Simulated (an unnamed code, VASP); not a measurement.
# Cross-check of TaO2 between VASP and the unnamed code, part 2 of 2

Wanted: the spread between two codes on one cell, functional and k mesh. Of the first pair: The structure shown is the start of the unnamed-code relaxation below; VASP solves that cell, so the two are compared at the walk's first step.

VASP 6.6.1 and the unnamed code.

So far: Starting point; the unnamed code: relaxation, PBE; VASP: single point, PBE, start cell, pair 1.

## 4. Side by side

Known differences besides the potentials themselves: the unnamed code cuts the interaction across the vacuum, VASP repeats the sheet with a dipole correction (LDIPOL); the data sets hold 25 valence electrons in the unnamed code (on its default PAW (the set named soft_2) files) and 23 in VASP; the cutoff is 420 eV in the unnamed code and 520 eV in VASP. Total energies have different zeros and are not compared.

Forces (eV/Å; atoms numbered as in POSCAR):

| atom | unnamed code x, y, z | VASP x, y, z |
| --- | --- | --- |
| Ta1 | -0.261, -0.118, 0.000 | -0.238, -0.112, 0.000 |
| O2 | 0.131, 0.059, 0.033 | 0.119, 0.056, 0.121 |
| O3 | 0.131, 0.059, -0.033 | 0.119, 0.056, -0.121 |

The forces differ by 42 meV/Å r.m.s., which is 34.9 % of the r.m.s. force of 0.122 eV/Å (both taken over all components). Where the cell holds vacuum, a pressure given here is an average over it and none of the material.

## 5. The unnamed code: relaxation, PBE

This run makes the geometry at which the two programs are then compared.

The structure compared here is the end of the unnamed-code relaxation.

This is the run of step 2 again, met here at its other cell.

## 6. VASP: single point, PBE, relaxed cell, pair 2

The same cell, functional, mesh and smearing now go to VASP, with its own data sets.

INCAR

```
SYSTEM = TaO2
PREC = Accurate
ENCUT = 520
EDIFF = 1E-06
NELM = 120
ISMEAR = 1
SIGMA = 0.15
LREAL = .FALSE.
ALGO = Normal
GGA = PE
NBANDS = 17
LASPH = .TRUE.
LORBIT = 11
LWAVE = .FALSE.
LCHARG = .FALSE.
ISIF = 2
LDIPOL = .TRUE.
IDIPOL = 3
DIPOL = 0.5 0.5 0.348
LVHAR = .TRUE.
GGA_COMPAT = .FALSE.
NELMDL = -8
KPAR = 2
```

POSCAR

```
TaO2
1.0
    2.9859306726      0.0181239531      0.0000000000
   -1.4772695325      2.5586787020      0.0000000000
    0.0000000000      0.0000000000     28.7000000000
Ta O
1 2
Direct
    0.3221852706      0.6579016850      0.3484320557
    0.6852811576      0.3394831847      0.3896681563
    0.6852811576      0.3394831847      0.3071959551
```

KPOINTS

```
Automatic mesh
0
Gamma
18 18 1
0 0 0
```

PAW data sets: Ta_pv and O (PBE family, release 64).

Launch:

```bash
$ mpirun -np 2 vasp_std
```

Numbers of over 12 decimals in the logs are rounded to 6 here.

What it wrote:

```text
[banner, memory and clock lines left out]
running    2 mpi-ranks, on    1 nodes
[...]
|                                                                             |
|           W    W    AA    RRRRR   N    N  II  N    N   GGGG   !!!           |
|           W    W   A  A   R    R  NN   N  II  NN   N  G    G  !!!           |
|           W    W  A    A  R    R  N N  N  II  N N  N  G       !!!           |
|           W WW W  AAAAAA  RRRRR   N  N N  II  N  N N  G  GGG   !            |
|           WW  WW  A    A  R   R   N   NN  II  N   NN  G    G                |
|           W    W  A    A  R    R  N    N  II  N    N   GGGG   !!!           |
|                                                                             |
|     Inconsistent Bravais lattice types found for crystalline and            |
|     reciprocal lattice:                                                     |
|                                                                             |
|        Crystalline: base centered orthorhombic                              |
[...]
|                                                                             |
|        The reciprocal lattice is simple monoclinic,                         |
|        whereas your k-lattice is base centered orthorhombic.                |
|                                                                             |
|     Results are often still useful ...                                      |
|                                                                             |

 POSCAR, INCAR and KPOINTS ok, starting setup
[...]
entering main loop
       N       E                     dE             d eps       ncg     rms          rms(c)
DAV:   1     0.173693064877E+03    0.17369E+03   -0.10927E+04  6912   0.100E+03
DAV:   2    -0.118227953500E+02   -0.18552E+03   -0.17872E+03  7580   0.241E+02
DAV:   3    -0.331131167045E+02   -0.21290E+02   -0.21173E+02  7406   0.889E+01
DAV:   4    -0.334424989968E+02   -0.32938E+00   -0.32761E+00  7872   0.120E+01
[...]
DAV:  23    -0.286511804102E+02   -0.11101E-05   -0.15043E-08  4364   0.477E-04    0.790E-05
DAV:  24    -0.286511817381E+02   -0.13279E-05   -0.36656E-08  5115   0.562E-04    0.625E-05
DAV:  25    -0.286511818621E+02   -0.12400E-06   -0.13599E-09  3720   0.218E-04
   1 F= -.28651182E+02 E0= -.28650754E+02  d E =-.128381E-02
```

Parts of OUTCAR (step 6):

```text
  Total        0.2499240      0.2160497      0.1555595      0.0293716      0.0000000      0.0000000
  in kB        1.8197926      1.5731406      1.1326881      0.2138660      0.0000000      0.0000000
  external PRESSURE =       1.5085404 kB  Pullay stress =       0.0000000 kB

 POSITION                                       TOTAL-FORCE (eV/Angst)
 -----------------------------------------------------------------------------------
     -0.00988      1.68920     10.00000         0.028949      0.017287      0.000000
      1.54469      0.88105     11.18348        -0.014474     -0.008644      0.088421
      1.54469      0.88105      8.81652        -0.014474     -0.008644     -0.088421
 -----------------------------------------------------------------------------------
    total drift:                               -0.000044      0.000053      0.000036

  FREE ENERGIE OF THE ION-ELECTRON SYSTEM (eV)
  ---------------------------------------------------
  free  energy   TOTEN  =       -28.6511818621 eV

  energy  without entropy=      -28.6498980504  energy(sigma->0) =      -28.65075392

[... 1 part as in an earlier step ...]

[... 2 further parts left out ...]
[key lines of the parts left out:]
E-fermi :  -4.9916
```

The run ends at a pressure of 0.15 GPa, with forces up to 0.090 eV/Å.

## 7. Side by side

What differs besides the data sets and the points named for the pairs above, as far as they apply: the data sets hold 25 valence electrons in the unnamed code (on its default PAW (the set named soft_2) files) and 23 in VASP. Total energies have different zeros and are not compared.

Forces (eV/Å; atoms numbered as in POSCAR):

| atom | unnamed code x, y, z | VASP x, y, z |
| --- | --- | --- |
| Ta1 | 0.000, 0.000, 0.000 | 0.029, 0.017, 0.000 |
| O2 | 0.000, 0.000, 0.000 | -0.014, -0.009, 0.088 |
| O3 | 0.000, 0.000, 0.000 | -0.014, -0.009, -0.088 |

The forces differ by 44 meV/Å r.m.s., where the r.m.s. force is 0.000 eV/Å in the unnamed code and 0.044 eV/Å in VASP: the atoms lie near their places of rest in the unnamed code, so a percentage would say little (all taken over all components). Where the cell holds vacuum, a pressure given here is an average over it and none of the material.

## 8. Summary of results

| Item | Value |
| --- | --- |
| r.m.s. force difference (single point, PBE, start cell, pair 1) | 42 meV/Å |
| r.m.s. force difference (single point, PBE, relaxed cell, pair 2) | 44 meV/Å |

The r.m.s. force difference is 44 meV/Å (single point, PBE, relaxed cell, pair 2), beyond the 12 meV/Å picked in this series as the mark of a large difference. The data sets hold unlike numbers of valence electrons (25 in the unnamed code and 23 in VASP), so part of the differences may come from the potentials. What causes the difference of the single point, PBE, start cell, pair 1 pair stays open here. What causes the difference of the single point, PBE, relaxed cell, pair 2 pair stays open here. Such differences can come from data sets, numerical settings and the points named under the comparisons, not from the functional's error against experiment.

[Lines on the potential files, build, host, timing and source positions are cut from VASP's logs without a mark.]

[Logs are printed without paths, hosts, clocks, repeated set-up lines and the standing remarks that a program may print on its own settings, such as how far it seeks lower states.]

[Hosts, paths, dates, database ids (printed as entryN), source tags and the programs' standing remarks are cut or masked in the printed files.]

[VASP runs that did not converge can be left out without a line of their own.]
